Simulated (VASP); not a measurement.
# SrFe2RhF4 (an interface model) in VASP: single point with PBEsol+U

Aim: the single point of SrFe2RhF4 (an interface model) with PBEsol+U.

Everything below comes from runs of VASP 6.6.1. Logs are shortened: lines on timing, memory, paths and dates and some standing lists are left out, and cuts for length are marked.

## Step 1: The crystal as given

The cell holds a interface, 8 atoms: a = 4.154 Å, b = 3.417 Å, c = 8.526 Å, α = 88.15°, β = 90.83°, γ = 91.59°.

The cell was built by a generator and needn't be a form met in nature.

## Step 2: Single point, PBEsol+U, collinear spin, typed start

Input file INCAR:

```
SYSTEM = SrFe2RhF4
PREC     = Accurate       ! precision mode
ENCUT    = 520            ! plane-wave cutoff, eV
EDIFF    = 1E-6           ! SCF threshold, eV
ISMEAR   = 1              ! smearing method
SIGMA    = 0.0115         ! smearing width, eV
LREAL    = .False.        ! projectors in reciprocal space
LASPH    = .True.         ! aspherical terms in the spheres
NELM     = 150            ! most SCF steps
ALGO     = Fast           ! electronic algorithm
ISIF     = 2              ! what is computed and relaxed
LWAVE    = .False.        ! write WAVECAR
LCHARG   = .False.        ! write CHGCAR
ISPIN    = 2              ! spin polarisation
MAGMOM   = 3.5 -3.4 0 0 0 0 0 0.7 ! initial moments
LORBIT   = 11             ! projections on sites
LMAXMIX  = 4              ! l up to which the mixer works
LDAU     = .True.         ! DFT+U
LDAUTYPE = 2            
LDAUL    = 2 -1 -1 -1     ! shell
LDAUU    = 2.05 0 0 0     ! U, eV
LDAUJ    = 0 0 0 0      
LDAUPRINT= 1            
GGA      = PS             ! functional
NBANDS   = 48             ! bands
```

Input file KPOINTS:

```
Automatic mesh
0
Gamma
  4 5 2
  0.5 0 0.5
```

Input file POSCAR:

```
SrFe2RhF4
1.0
    4.1539440000     -0.0568940000     -0.0295350000
   -0.0474260000      3.4160510000      0.0556050000
   -0.0603870000      0.1363860000      8.5247310000
Fe F Sr Rh
2 4 1 1
Direct
    0.5306910000      0.6630880000      0.5322740000
    0.0183430000      0.1636240000      0.2367850000
    0.8210590000      0.6757270000      0.1153350000
    0.3266460000      0.1613970000      0.0529340000
    0.2208510000      0.6624230000      0.3545920000
    0.7319300000      0.1741270000      0.4130440000
    0.8600830000      0.7604510000      0.8951370000
    0.3669480000      0.2520370000      0.6991830000
```

Potentials or basis: VASP PAW PBE potentials, release 64 (Fe, F, Sr_sv, Rh_pv).

Launch:

```
$ cat potpaw_PBE.64/Fe/POTCAR potpaw_PBE.64/F/POTCAR potpaw_PBE.64/Sr_sv/POTCAR potpaw_PBE.64/Rh_pv/POTCAR > POTCAR
$ mpirun -np 1 vasp_std > vasp.out
```

OUTCAR:

```text
SYSTEM = SrFe2RhF4
   PREC = Accurate
   ENCUT = 520
   EDIFF = 1E-6
   ISMEAR = 1
   LREAL = .False.
   LASPH = .True.
   NELM = 150
   ISIF = 2
   ISPIN = 2
   LORBIT = 11
   GGA = PS

 ion  position               nearest neighbor table
   1  0.531  0.663  0.532-   5 1.97   8 2.08   6 2.15   6 2.18   8 2.61   7 3.39
   2  0.018  0.164  0.237-   6 1.93   4 2.04   3 2.13   5 2.14   5 2.15   3 2.18   7 3.31   7 3.57

   3  0.821  0.676  0.115-   7 1.90   2 2.13   2 2.18
   4  0.327  0.161  0.053-   2 2.04   7 2.71   7 3.00   7 3.12   7 3.25
   5  0.221  0.662  0.355-   1 1.97   2 2.14   2 2.15
   6  0.732  0.174  0.413-   2 1.93   1 2.15   1 2.18
   7  0.860  0.760  0.895-   3 1.90   4 2.71   4 3.00   8 3.12   4 3.12   8 3.13   8 3.15   4 3.25
                             8 3.28   2 3.31   1 3.39   2 3.57
   8  0.367  0.252  0.699-   1 2.08   1 2.61   7 3.12   7 3.13   7 3.15   7 3.28

  LATTYP: Found a triclinic cell.
 ALAT       =     3.4168326819
 B/A-ratio  =     3.1469866747
 C/A-ratio  =     1.2158741668
 COS(alpha) =     0.0061698876
 COS(beta)  =     0.0276857662
 COS(gamma) =     0.6098678316

  Lattice vectors:

 A1 = (  -0.0474260000,   3.4160510000,   0.0556050000)
 A2 = (  -0.0344650000,   6.6957160000,  -8.4135210000)
 A3 = (  -4.1539440000,   0.0568940000,   0.0295350000)

Analysis of symmetry for initial positions (statically):
=====================================================================
 Subroutine PRICEL returns:
 Original cell was already a primitive cell.

 Routine SETGRP: Setting up the symmetry group for a
 triclinic supercell.

 Subroutine GETGRP returns: Found  1 space group operations
 (whereof  1 operations were pure point group operations)
 out of a pool of  2 trial point group operations.

The static configuration has the point symmetry C_1 .

Analysis of symmetry for dynamics (positions and initial velocities):
=====================================================================
 Subroutine PRICEL returns:
 Original cell was already a primitive cell.

 Routine SETGRP: Setting up the symmetry group for a
 triclinic supercell.

 Subroutine GETGRP returns: Found  1 space group operations
 (whereof  1 operations were pure point group operations)
 out of a pool of  2 trial point group operations.

The dynamic configuration has the point symmetry C_1 .

Analysis of structural, dynamic, and magnetic symmetry:
=====================================================================
 Subroutine PRICEL returns:
 Original cell was already a primitive cell.

 Routine SETGRP: Setting up the symmetry group for a
 triclinic supercell.

 Subroutine GETGRP returns: Found  1 space group operations
 (whereof  1 operations were pure point group operations)
 out of a pool of  2 trial point group operations.

The overall configuration has the point symmetry C_1 .

 Subroutine INISYM returns: Found  1 space group operations
 (whereof  1 operations are pure point group operations),
 and found     1 'primitive' translations

----------------------------------------------------------------------------------------

                                     Primitive cell

  volume of cell :     120.9064

  direct lattice vectors                    reciprocal lattice vectors
     4.153944000 -0.056894000 -0.029535000     0.240792239  0.003316085  0.001652657
    -0.047426000  3.416051000  0.055605000     0.003978100  0.292866716 -0.004657355
    -0.060387000  0.136386000  8.524731000     0.000808307 -0.001898818  0.117341859

  length of vectors
     4.154438590  3.416832682  8.526035794     0.240820743  0.292930759  0.117360005
[... 154 lines left out ...]

  o =  0.1051  v =  0.0000  0.0000  0.0000  0.0000  0.0000  0.5496  0.3520  0.5514  0.1515 -0.4971      0.0000  0.0000  0.0000  0.0000  0.0000  0.0000  0.0000  0.0000  0.0000  0.0000
  o =  0.1617  v =  0.0000  0.0000  0.0000  0.0000  0.0000  0.4429  0.0063 -0.1317  0.6891  0.5581      0.0000  0.0000  0.0000  0.0000  0.0000  0.0000  0.0000  0.0000  0.0000  0.0000
  o =  0.2705  v =  0.0000  0.0000  0.0000  0.0000  0.0000  0.1655  0.3149  0.3721 -0.5623  0.6472      0.0000  0.0000  0.0000  0.0000  0.0000  0.0000  0.0000  0.0000  0.0000  0.0000
  o =  0.3024  v =  0.0000  0.0000  0.0000  0.0000  0.0000 -0.4991 -0.2929  0.7255  0.3411  0.1494      0.0000  0.0000  0.0000  0.0000  0.0000  0.0000  0.0000  0.0000  0.0000  0.0000
  o =  0.4100  v =  0.0000  0.0000  0.0000  0.0000  0.0000  0.4746 -0.8313  0.1177 -0.2638 -0.0137      0.0000  0.0000  0.0000  0.0000  0.0000  0.0000  0.0000  0.0000  0.0000  0.0000
  o =  0.9569  v = -0.3218 -0.4778 -0.2599 -0.2436  0.7357  0.0000  0.0000  0.0000  0.0000  0.0000      0.0000  0.0000  0.0000  0.0000  0.0000  0.0000  0.0000  0.0000  0.0000  0.0000
  o =  0.9616  v = -0.8054 -0.2329 -0.1326  0.0877 -0.5214  0.0000  0.0000  0.0000  0.0000  0.0000      0.0000  0.0000  0.0000  0.0000  0.0000  0.0000  0.0000  0.0000  0.0000  0.0000
  o =  0.9637  v =  0.0898  0.2649 -0.8759  0.3918  0.0316  0.0000  0.0000  0.0000  0.0000  0.0000      0.0000  0.0000  0.0000  0.0000  0.0000  0.0000  0.0000  0.0000  0.0000  0.0000
  o =  0.9736  v =  0.2383 -0.6266  0.1589  0.7248 -0.0066  0.0000  0.0000  0.0000  0.0000  0.0000      0.0000  0.0000  0.0000  0.0000  0.0000  0.0000  0.0000  0.0000  0.0000  0.0000
  o =  0.9868  v = -0.4277  0.5046  0.3498  0.5041  0.4312  0.0000  0.0000  0.0000  0.0000  0.0000      0.0000  0.0000  0.0000  0.0000  0.0000  0.0000  0.0000  0.0000  0.0000  0.0000

atom =   2  type =  1  l = 2

 onsite density matrix

spin component  1

  0.0508  0.0141 -0.0195 -0.0281 -0.0356
  0.0141  0.0601  0.0127  0.0147  0.0173
 -0.0195  0.0127  0.1884  0.1875  0.2551
 -0.0281  0.0147  0.1875  0.4586  0.3342
 -0.0356  0.0173  0.2551  0.3342  0.4570

spin component  2

  0.9740  0.0122  0.0006  0.0014 -0.0006
  0.0122  0.9820  0.0007 -0.0001 -0.0004
  0.0006  0.0007  0.9680 -0.0168  0.0055
  0.0014 -0.0001 -0.0168  0.9860 -0.0239
 -0.0006 -0.0004  0.0055 -0.0239  0.9701

 occupancies and eigenvectors

  o =  0.0333  v =  0.0794  0.0279 -0.8235 -0.0701  0.5566  0.0000  0.0000  0.0000  0.0000  0.0000      0.0000  0.0000  0.0000  0.0000  0.0000  0.0000  0.0000  0.0000  0.0000  0.0000
  o =  0.0370  v =  0.8138 -0.5742  0.0816  0.0105  0.0348  0.0000  0.0000  0.0000  0.0000  0.0000      0.0000  0.0000  0.0000  0.0000  0.0000  0.0000  0.0000  0.0000  0.0000  0.0000
  o =  0.0703  v =  0.5718  0.8175  0.0616  0.0069 -0.0305  0.0000  0.0000  0.0000  0.0000  0.0000      0.0000  0.0000  0.0000  0.0000  0.0000  0.0000  0.0000  0.0000  0.0000  0.0000
  o =  0.1453  v =  0.0366 -0.0206 -0.3978  0.7709 -0.4956  0.0000  0.0000  0.0000  0.0000  0.0000      0.0000  0.0000  0.0000  0.0000  0.0000  0.0000  0.0000  0.0000  0.0000  0.0000
  o =  0.9289  v = -0.0555  0.0288  0.3914  0.6329  0.6651  0.0000  0.0000  0.0000  0.0000  0.0000      0.0000  0.0000  0.0000  0.0000  0.0000  0.0000  0.0000  0.0000  0.0000  0.0000
  o =  0.9504  v =  0.0000  0.0000  0.0000  0.0000  0.0000  0.0373 -0.0141 -0.4032 -0.6349 -0.6578      0.0000  0.0000  0.0000  0.0000  0.0000  0.0000  0.0000  0.0000  0.0000  0.0000
  o =  0.9635  v =  0.0000  0.0000  0.0000  0.0000  0.0000  0.1366 -0.0478 -0.8220 -0.0382  0.5495      0.0000  0.0000  0.0000  0.0000  0.0000  0.0000  0.0000  0.0000  0.0000  0.0000
  o =  0.9652  v =  0.0000  0.0000  0.0000  0.0000  0.0000  0.7975 -0.5855  0.1396  0.0123 -0.0395      0.0000  0.0000  0.0000  0.0000  0.0000  0.0000  0.0000  0.0000  0.0000  0.0000
  o =  0.9908  v =  0.0000  0.0000  0.0000  0.0000  0.0000  0.5853  0.8091  0.0505 -0.0151 -0.0005      0.0000  0.0000  0.0000  0.0000  0.0000  0.0000  0.0000  0.0000  0.0000  0.0000
  o =  1.0102  v =  0.0000  0.0000  0.0000  0.0000  0.0000 -0.0363 -0.0111  0.3738 -0.7714  0.5136      0.0000  0.0000  0.0000  0.0000  0.0000  0.0000  0.0000  0.0000  0.0000  0.0000

 number of electron      68.9999993 magnetization       0.9998888

 Free energy of the ion-electron system (eV)
  ---------------------------------------------------
  ext. energy  EPLUGINS =         0.00000000
  ---------------------------------------------------
  free energy    TOTEN  =       -43.54236076 eV

  energy without entropy =      -43.54236076  energy(sigma->0) =      -43.54236076

 E-fermi :   3.5669     XC(G=0): -10.3754

 val. band max:        3.4333948905   @ k =  -0.3750  -0.4000   0.2500
 cond. band min:       3.6452637862   @ k =   0.1250   0.4000   0.2500
 fundamental gap:      0.2118688957
 Fermi energy:         3.5669194387

 spin component 1

 k-point     1 :       0.1250    0.0000    0.2500
  band No.  band energies     occupation
      1     -42.6409      1.00000
      2     -42.1433      1.00000
      3     -42.0657      1.00000
      4     -31.2011      1.00000
      5     -21.8303      1.00000
      6     -21.1883      1.00000
[... 969 lines left out ...]
     45       9.4341      0.00000
     46       9.8974      0.00000
 Fermi energy:         3.5669194387

 spin component 2

 k-point     1 :       0.1250    0.0000    0.2500
  band No.  band energies     occupation
      1     -41.8784      1.00000
      2     -41.5233      1.00000
      3     -41.4445      1.00000
      4     -31.1827      1.00000
      5     -21.9123      1.00000
      6     -21.2137      1.00000
[... 969 lines left out ...]
     45       9.6033      0.00000
     46      10.2967      0.00000
 [bands above 46 left out]

------------------------ aborting loop because EDIFF is reached ----------------------------------------

  FORCE on cell =-STRESS in cart. coord.  units (eV):
  Direction    XX          YY          ZZ          XY          YZ          ZX
  --------------------------------------------------------------------------------------
  -------------------------------------------------------------------------------------
  Total       -0.4288157      1.1098494     16.3804529      2.5778511     -5.4263836     -2.0491696
  in kB       -5.6824004     14.7070374    217.0636286     34.1600885    -71.9070786    -27.1543285
  external PRESSURE =      75.3627552 kB  Pullay stress =       0.0000000 kB

 VOLUME and BASIS-vectors are now :
 -----------------------------------------------------------------------------
  energy-cutoff  :      520.00
  volume of cell :      120.91
      direct lattice vectors                 reciprocal lattice vectors
     4.153944000 -0.056894000 -0.029535000     0.240792239  0.003316085  0.001652657
    -0.047426000  3.416051000  0.055605000     0.003978100  0.292866716 -0.004657355
    -0.060387000  0.136386000  8.524731000     0.000808307 -0.001898818  0.117341859

 POSITION                                       TOTAL-FORCE (eV/Angst)
 -----------------------------------------------------------------------------------
      2.14087      2.30754      4.55869         0.773063      2.151417     -1.727817
      0.05414      0.59020      2.02708         0.978063      0.136618     -0.194433
      3.37162      2.27733      0.99652        -0.423302     -1.098384      6.811847
      1.34602      0.53998      0.45058        -0.801363      0.068786     -0.048518
      0.86457      2.29867      3.05311        -0.085325      0.083087     -0.444847
      3.00720      0.60952      3.50915        -0.102000     -0.043700     -0.252670
      3.48262      2.67089      7.64768         0.661757      0.864641     -6.089418
      1.47011      0.93545      5.96352        -1.000893     -2.162464      1.945856
 -----------------------------------------------------------------------------------
    total drift:                               -0.000647     -0.001928      0.001971

  FREE ENERGIE OF THE ION-ELECTRON SYSTEM (eV)
  ---------------------------------------------------
  free  energy   TOTEN  =       -43.5423607627 eV

  energy  without entropy=      -43.5423607627  energy(sigma->0) =      -43.54236076

 total charge

# of ion       s       p       d       tot
------------------------------------------
    1        0.424   0.404   6.069   6.897
    2        0.253   0.311   6.074   6.639
    3        1.749   4.402   0.000   6.152
    4        1.735   4.314   0.000   6.048
    5        1.735   4.344   0.000   6.079
    6        1.738   4.345   0.000   6.083
    7        2.036   5.792   0.395   8.222
    8        0.460   6.089   7.389  13.938
--------------------------------------------------
tot         10.131  30.001  19.927  60.059

 magnetization (x)

# of ion       s       p       d       tot
------------------------------------------
    1        0.042   0.020   3.592   3.653
    2       -0.019  -0.014  -3.662  -3.695
    3       -0.004  -0.038   0.000  -0.042
    4       -0.001  -0.033   0.000  -0.034
    5       -0.001   0.006   0.000   0.004
    6        0.001  -0.012   0.000  -0.011
    7        0.003   0.008   0.017   0.029
    8        0.005   0.026   0.843   0.873
--------------------------------------------------
tot          0.026  -0.040   0.790   0.777
```

Wall time 3.6 min (1 thread of Intel Xeon 6975P-C (Granite Rapids), shared host); peak memory 0.39 GiB.

What came out:

- Free energy: -43.5424 eV
- Pressure: 7.5 GPa
- Largest force: 6.913 eV/Å
- Band gap on the k mesh: 0.21 eV, indirect (least direct gap 0.31 eV)
- Net moment: 1.00 μB per cell
- Site moments: Fe +3.65, -3.69; F -0.04, -0.03, +0.00, -0.01; Sr +0.03; Rh +0.87 μB
- Valence electrons inside the program's atomic spheres: Fe 6.90, 6.64; F 6.15, 6.05, 6.08; Sr 8.22; Rh 13.94

Forces on the atoms (eV/Å):
```
Fe   0.773  2.151 -1.728
Fe   0.978  0.137 -0.194
F   -0.423 -1.098  6.812
F   -0.801  0.069 -0.049
F   -0.085  0.083 -0.445
F   -0.102 -0.044 -0.253
Sr   0.662  0.865 -6.089
Rh  -1.001 -2.162  1.946
```

Eigenvalues of the final occupation matrices:
| site | spin | trace | eigenvalues |
| --- | --- | --- | --- |
| site 1 d | 1 | 4.84 | 0.96 0.96 0.96 0.97 0.99 |
| site 1 d | 2 | 1.25 | 0.11 0.16 0.27 0.30 0.41 |
| site 2 d | 1 | 1.21 | 0.03 0.04 0.07 0.15 0.93 |
| site 2 d | 2 | 4.88 | 0.95 0.96 0.97 0.99 1.01 |

Caveat: the PAW data sets were made with another functional, which shifts forces and pressure a little. The state reached can hang on the start; a lower one may exist.
